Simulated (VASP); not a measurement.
Level of theory: PBEsol GGA, VASP's PBE PAW potentials (set 64) (plane waves; VASP).

VASP ran on this input.

### POSCAR
```
GaSe
1.0
  3.7509702704   0.0000002207   0.0000000000
 -1.8754844285   3.2484353558   0.0000000000
  0.0000000000   0.0000000000  19.4308558244
Ga Se
2 2
Cartesian
  1.8754872463   1.0828108496   8.5026467109
  1.8754872463   1.0828108496  10.9282091135
 -0.0000014044   2.1656247269   7.3365924586
 -0.0000014044   2.1656247269  12.0942633658
```

### KPOINTS
```
K-points
0
G
  6 6 1
```

### INCAR
```
! general
SYSTEM  = GaSe
PREC    = Accurate
ENCUT   = 400
LREAL   = F
LASPH   = T

! electronic loop
EDIFF   = 1E-6   ! SCF stop (eV)
NELM    = 100   ! most electronic steps
ALGO    = Normal   ! blocked Davidson
LMAXMIX = 4   ! l cut-off of mixed one-centre charges

! smearing
ISMEAR  = 0   ! Gaussian
SIGMA   = 0.05   ! width (eV)

! functional
GGA     = PS

! ions
IBRION  = 2   ! conjugate gradients
NSW     = 60
ISIF    = 4   ! ions and shape, fixed volume
EDIFFG  = -0.02

! output
LWAVE   = F
LCHARG  = F
```

POTCAR, in this order: Ga_d Se (PBE.64 set). Program: vasp_std.

The cell holds a wide vacuum, so values per volume refer to the whole cell.

Question: What does the run give for the energy per atom (σ→0)?

Answer: 
```json
{
 "energy per atom (σ→0)": "-4.146 eV/atom"
}
```

### OSZICAR
```
...
DAV:   4    -0.165834092765E+02   -0.14402E-04   -0.21595E-04   378   0.152E-01    0.114E-02
DAV:   5    -0.165834076030E+02    0.16735E-05   -0.61033E-06   393   0.193E-02    0.812E-03
DAV:   6    -0.165834064691E+02    0.11339E-05   -0.53978E-06   322   0.150E-02    0.145E-03
DAV:   7    -0.165834079570E+02   -0.14879E-05   -0.12134E-06   231   0.917E-03    0.213E-03
DAV:   8    -0.165834114635E+02   -0.35065E-05   -0.11062E-06   261   0.696E-03    0.860E-04
DAV:   9    -0.165834130852E+02   -0.16217E-05   -0.31128E-07   252   0.595E-03    0.653E-04
DAV:  10    -0.165834138637E+02   -0.77846E-06   -0.88056E-08   231   0.198E-03
   2 F= -.16583414E+02 E0= -.16583414E+02  d E =-.347696E-03
```

The cell is a sheet with vacuum, built from a generated structure.
